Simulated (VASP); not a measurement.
Given:

```yaml
crystal:
  lattice:
    - [0.00000, 2.06007, 2.06007]
    - [2.06007, 0.00000, 2.06007]
    - [2.06007, 2.06007, 0.00000]
  atoms:
    - { symbol: V, position: [0.00000, 0.00000, 0.00000] }
    - { symbol: N, position: [0.50000, 0.50000, 0.50000] }
```

Computed with PBE GGA, VASP's PBE PAW potentials (set 64) (plane waves; VASP). Run with PREC = Normal, EDIFF = 1E-5, 450 eV cut-off, 17×17×17 Γ-centred mesh, first-order Methfessel-Paxton smearing of 0.10 eV, potentials V_sv N.

At this cut-off the stress carries a Pulay error, which pulls relaxed volumes low.

### Question
Give the stress tensor in GPa (positive for a compressed cell).

### Answer

```
-2.08   0.00   0.00
 0.00  -2.08   0.00
 0.00   0.00  -2.08
```
The pressure is its mean diagonal, -2.08 GPa.

The compound is VN in the rock salt structure, which distorts at low temperature. It was relaxed first. The run is not spin-polarised, so no magnetic state was tried. VASP warned that the highest band is occupied, so more bands are needed.
